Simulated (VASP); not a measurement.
Output of a VASP run:

**OSZICAR**
```
       N       E                     dE             d eps       ncg     rms          rms(c)
DAV:   1     0.286473212521E+03    0.28647E+03   -0.20223E+04   500   0.132E+03
DAV:   2    -0.690767514035E+01   -0.29338E+03   -0.28983E+03   616   0.343E+02
DAV:   3    -0.225293522019E+02   -0.15622E+02   -0.15586E+02   580   0.876E+01
DAV:   4    -0.226361645425E+02   -0.10681E+00   -0.10676E+00   583   0.762E+00
DAV:   5    -0.226370707860E+02   -0.90624E-03   -0.90593E-03   589   0.617E-01    0.114E+01
DAV:   6    -0.202918395829E+02    0.23452E+01   -0.92214E+00   663   0.421E+01    0.863E+00
DAV:   7    -0.203075096332E+02   -0.15670E-01   -0.12937E+00   509   0.810E+00    0.545E+00
DAV:   8    -0.202776405250E+02    0.29869E-01   -0.44418E-01   550   0.562E+00    0.120E+00
DAV:   9    -0.202495500129E+02    0.28091E-01   -0.13707E-01   527   0.308E+00    0.227E-01
DAV:  10    -0.202505144432E+02   -0.96443E-03   -0.11642E-02   569   0.904E-01    0.146E-01
DAV:  11    -0.202507034048E+02   -0.18896E-03   -0.23831E-04   576   0.212E-01    0.870E-02
DAV:  12    -0.202507322543E+02   -0.28850E-04   -0.46997E-04   568   0.184E-01    0.106E-02
DAV:  13    -0.202507337987E+02   -0.15443E-05   -0.28231E-05   567   0.435E-02    0.761E-03
DAV:  14    -0.202507328308E+02    0.96790E-06   -0.22891E-06   411   0.124E-02
   1 F= -.20250733E+02 E0= -.20250733E+02  d E =-.337576E-23
```

File OUTCAR:
```
------------------------ aborting loop because EDIFF is reached ----------------------------------------
  FORCE on cell =-STRESS in cart. coord.  units (eV):
  Direction    XX          YY          ZZ          XY          YZ          ZX
  --------------------------------------------------------------------------------------
  Total       -3.8958651     -3.8958651     -3.8958651      0.0000000     -0.0000000     -0.0000000
  in kB      -69.1037247    -69.1037247    -69.1037247      0.0000000     -0.0000000     -0.0000000
  external PRESSURE =     -69.1037247 kB  Pullay stress =       0.0000000 kB
  volume of cell :       90.33
      direct lattice vectors                 reciprocal lattice vectors
     4.486810000  0.000000000  0.000000000     0.222875495  0.000000000  0.000000000
     0.000000000  4.486810000  0.000000000     0.000000000  0.222875495  0.000000000
     0.000000000  0.000000000  4.486810000     0.000000000  0.000000000  0.222875495
  FREE ENERGIE OF THE ION-ELECTRON SYSTEM (eV)
  ---------------------------------------------------
  free  energy   TOTEN  =       -20.2507328308 eV

  energy  without entropy=      -20.2507328308  energy(sigma->0) =      -20.25073283
```
(Selected blocks of OUTCAR.)

### POSCAR
```
CsCdF3
1
    4.4868100000     0.0000000000     0.0000000000
    0.0000000000     4.4868100000     0.0000000000
    0.0000000000     0.0000000000     4.4868100000
Cs Cd F
1 1 3
Direct
  0.0000000000   0.0000000000   0.0000000000
  0.5000000000   0.5000000000   0.5000000000
  0.0000000000   0.5000000000   0.5000000000
  0.5000000000   0.0000000000   0.5000000000
  0.5000000000   0.5000000000   0.0000000000
```

**Question.** Reconstruct the remaining input files.

**Answer.** This is not unique; one that fits is the input of the run itself, PBEsol GGA, plane waves, VASP's PBE PAW potentials (set 64).

KPOINTS:
```
Automatic mesh
0
Gamma
5 5 5
0 0 0
```

**INCAR**
```
SYSTEM = CsCdF3
PREC = Accurate
ENCUT = 400
EDIFF = 1E-6
NELM = 100
ALGO = Normal
LREAL = .FALSE.
LASPH = .TRUE.
ISMEAR = 0
SIGMA = 0.01
GGA = PS
LMAXMIX = 4
LWAVE = .FALSE.
LCHARG = .FALSE.
ISIF = 2
```

POTCAR, in this order: Cs_sv Cd F (PBE.64 set). Program: vasp_std.

At this cut-off the stress carries a Pulay error, which pulls relaxed volumes low.

The structure comes from a computed database's CsCdF3 entry (Pm-3m); how it stands against other phases isn't given here. The cell was not relaxed at this level.
